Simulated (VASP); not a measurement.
The input files of a VASP run:

### POSCAR
```
SrCl2
1
    0.0000000000     3.4900000000     3.4900000000
    3.4900000000     0.0000000000     3.4900000000
    3.4900000000     3.4900000000     0.0000000000
Sr Cl
1 3
Direct
  0.0000000000   0.0000000000   0.0000000000
  0.2500000000   0.2500000000   0.2500000000
  0.7500000000   0.7500000000   0.7500000000
  0.7500000000   0.7500000000   0.7500000000
```

**KPOINTS**
```
Automatic mesh
0
Gamma
4 4 4
0 0 0
```

### INCAR
```
SYSTEM = SrCl2
PREC = Accurate
ENCUT = 400
EDIFF = 1E-6
NELM = 40
ALGO = Normal
LREAL = .FALSE.
LASPH = .TRUE.
ISMEAR = 0
SIGMA = 0.05
GGA = PE
LMAXMIX = 4
LWAVE = .FALSE.
LCHARG = .FALSE.
ISIF = 2
```

POTCAR, in this order: Sr_sv Cl (PBE.64 set). Program: vasp_std.

Q: What happens when VASP runs on this input?

A: There is a fault: one atom is typed twice, on or next to the same site. The run ends without an error.

File standard output:
```
 POSCAR found type information on POSCAR SrCl
 POSCAR found :  2 types and       4 ions
 Reading from existing POTCAR
 Reading from existing POTCAR
 LDA part: xc-table for (Slater+PW92), standard interpolation

 -----------------------------------------------------------------------------
|                                                                             |
|           W    W    AA    RRRRR   N    N  II  N    N   GGGG   !!!           |
|           W    W   A  A   R    R  NN   N  II  NN   N  G    G  !!!           |
|           W    W  A    A  R    R  N N  N  II  N N  N  G       !!!           |
|           W WW W  AAAAAA  RRRRR   N  N N  II  N  N N  G  GGG   !            |
|           WW  WW  A    A  R   R   N   NN  II  N   NN  G    G                |
|           W    W  A    A  R    R  N    N  II  N    N   GGGG   !!!           |
|                                                                             |
|     The distance between some ions is very small. Please check the          |
|     nearest-neighbor list in the OUTCAR file.                               |
|     I HOPE YOU KNOW WHAT YOU ARE DOING!                                     |
|                                                                             |
 -----------------------------------------------------------------------------

 POSCAR, INCAR and KPOINTS ok, starting setup
 WAVECAR not read
 entering main loop
       N       E                     dE             d eps       ncg     rms          rms(c)
DAV:   1    -0.229773933958E+03   -0.22977E+03   -0.14126E+04   304   0.121E+03
DAV:   2    -0.592454750150E+03   -0.36268E+03   -0.35527E+03   504   0.332E+02
DAV:   3    -0.646003525948E+03   -0.53549E+02   -0.53300E+02   334   0.154E+02
DAV:   4    -0.647182518710E+03   -0.11790E+01   -0.11766E+01   461   0.251E+01
DAV:   5    -0.647217035218E+03   -0.34517E-01   -0.34499E-01   416   0.354E+00    0.163E+03
DAV:   6    -0.571223078298E+03    0.75994E+02   -0.30305E+02   310   0.908E+01    0.350E+02
DAV:   7    -0.569998192037E+03    0.12249E+01   -0.22318E+01   444   0.283E+01    0.366E+02
DAV:   8    -0.571301145497E+03   -0.13030E+01   -0.17916E+00   512   0.747E+00    0.136E+02
DAV:   9    -0.570013741323E+03    0.12874E+01   -0.17856E+01   328   0.148E+01    0.445E+02
DAV:  10    -0.570370762247E+03   -0.35702E+00   -0.89322E-01   430   0.506E+00    0.542E+02
DAV:  11    -0.569454990688E+03    0.91577E+00   -0.28461E+00   340   0.898E+00    0.586E+01
DAV:  12    -0.569472904657E+03   -0.17914E-01   -0.11408E+00   404   0.468E+00    0.206E+01
DAV:  13    -0.569433368771E+03    0.39536E-01   -0.18099E-01   399   0.236E+00    0.210E+01
DAV:  14    -0.569437492937E+03   -0.41242E-02   -0.33285E-02   417   0.862E-01    0.161E+01
DAV:  15    -0.569438567026E+03   -0.10741E-02   -0.15362E-03   424   0.247E-01    0.293E+01
DAV:  16    -0.569436384238E+03    0.21828E-02   -0.59253E-03   388   0.392E-01    0.561E+00
DAV:  17    -0.569436312610E+03    0.71628E-04   -0.17383E-03   434   0.183E-01    0.251E+00
DAV:  18    -0.569436338341E+03   -0.25731E-04   -0.91333E-05   461   0.556E-02    0.627E-02
DAV:  19    -0.569436352121E+03   -0.13780E-04   -0.91280E-06   364   0.193E-02    0.135E-01
DAV:  20    -0.569436360327E+03   -0.82060E-05   -0.15534E-05   383   0.232E-02    0.462E-02
DAV:  21    -0.569436360169E+03    0.15798E-06   -0.90525E-07   218   0.733E-03
   1 F= -.56943636E+03 E0= -.56942761E+03  d E =-.174987E-01
```

File OUTCAR:
```
------------------------ aborting loop because EDIFF is reached ----------------------------------------
  FORCE on cell =-STRESS in cart. coord.  units (eV):
  Direction    XX          YY          ZZ          XY          YZ          ZX
  --------------------------------------------------------------------------------------
  Total      -12.6118847    -12.6118847    -12.6118847      0.0000000     -0.0000000     -0.0000000
  in kB     -237.6754355   -237.6754355   -237.6754355      0.0000000     -0.0000000     -0.0000000
  external PRESSURE =    -237.6754355 kB  Pullay stress =       0.0000000 kB
  volume of cell :       85.02
      direct lattice vectors                 reciprocal lattice vectors
     0.000000000  3.490000000  3.490000000    -0.143266476  0.143266476  0.143266476
     3.490000000  0.000000000  3.490000000     0.143266476 -0.143266476  0.143266476
     3.490000000  3.490000000  0.000000000     0.143266476  0.143266476 -0.143266476
 POSITION                                       TOTAL-FORCE (eV/Angst)
 -----------------------------------------------------------------------------------
      0.00000      0.00000      0.00000        -0.000000     -0.000000     -0.000000
      1.74500      1.74500      1.74500        -0.000000     -0.000000     -0.000000
      5.23500      5.23500      5.23500        -0.000000     -0.000000     -0.000000
      5.23500      5.23500      5.23500         0.000000      0.000000      0.000000
 -----------------------------------------------------------------------------------
    total drift:                               -0.000001     -0.000001     -0.000001
  FREE ENERGIE OF THE ION-ELECTRON SYSTEM (eV)
  ---------------------------------------------------
  free  energy   TOTEN  =      -569.4363601693 eV

  energy  without entropy=     -569.4188614662  energy(sigma->0) =     -569.42761082
```
(Selected blocks of OUTCAR.)

To mend it, correct POSCAR.
**POSCAR**
```
SrCl2
1
    0.0000000000     3.4900000000     3.4900000000
    3.4900000000     0.0000000000     3.4900000000
    3.4900000000     3.4900000000     0.0000000000
Sr Cl
1 2
Direct
  0.0000000000   0.0000000000   0.0000000000
  0.2500000000   0.2500000000   0.2500000000
  0.7500000000   0.7500000000   0.7500000000
```
The mended run (PBE GGA, plane waves, VASP's PBE PAW potentials (set 64)) converges, and its OSZICAR ends with
```
   1 F= -.12780546E+02 E0= -.12780546E+02  d E =-.522586E-12
```

The electron count is odd and the run is not spin-polarised, which forces a metal.
